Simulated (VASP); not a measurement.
Wanted: the native input for a VASP 6.6.1 run.

```
Task                   : single point
Functional             : PBE
Potentials or basis    : VASP PAW PBE potentials, release 64 (Na_pv, Pd)
Cutoff                 : 520 eV
k mesh                 : 10 × 10 × 4
Occupations            : fermi-dirac, width 0.05 eV
Spin                   : no spin polarisation
Further INCAR settings : ALGO = Normal; EDIFF = 1e-07; NBANDS = 19
```

The structure of Na2Pd lies in POSCAR:

```
Na2Pd
1.0
    3.1308400000      0.0000000000      0.0000000000
   -1.5654200000      2.7113900000      0.0000000000
    0.0000000000      0.0000000000      7.9654500000
Na Pd
2 1
Direct
    0.3417470000      0.6843210000      0.2886100000
    0.6586750000      0.3150790000      0.7140930000
    0.0087890000      0.0002750000     -0.0039630000
```

The cell was built by a generator and needn't be a form met in nature.

The cell isn't the ideal one: atoms moved at random, drawn with an rms of 0.05 Å.

One way to write it, as run:

INCAR

```
ALGO = Normal ; EDIFF = 1E-7
ENCUT = 520 ; GGA = PE
ISIF = 2 ; ISMEAR = -1
LASPH = T ; LCHARG = T
LELF = T ; LREAL = F
LVHAR = T ; LWAVE = F
NBANDS = 19 ; NELM = 80
PREC = Accurate ; SIGMA = 0.05
```

KPOINTS

```
k-points
0
Gamma
  10 10 4
```

Potentials or basis: VASP PAW PBE potentials, release 64 (Na_pv, Pd).

Run with:

```bash
$ cat potpaw_PBE.64/Na_pv/POTCAR potpaw_PBE.64/Pd/POTCAR > POTCAR
$ mpirun -np 1 vasp_std > vasp.out
```

It gave:

```json
{
 "Pressure": "0.0 GPa",
 "Largest force": "0.159 eV/Å",
 "Band gap on the k mesh": "none (metal or under the smearing width)"
}
```

It took 2.5 min on 1 thread of Intel(R) Xeon(R) Platinum 8488C (Sapphire Rapids), with other jobs on the host, peak memory 0.36 GiB.
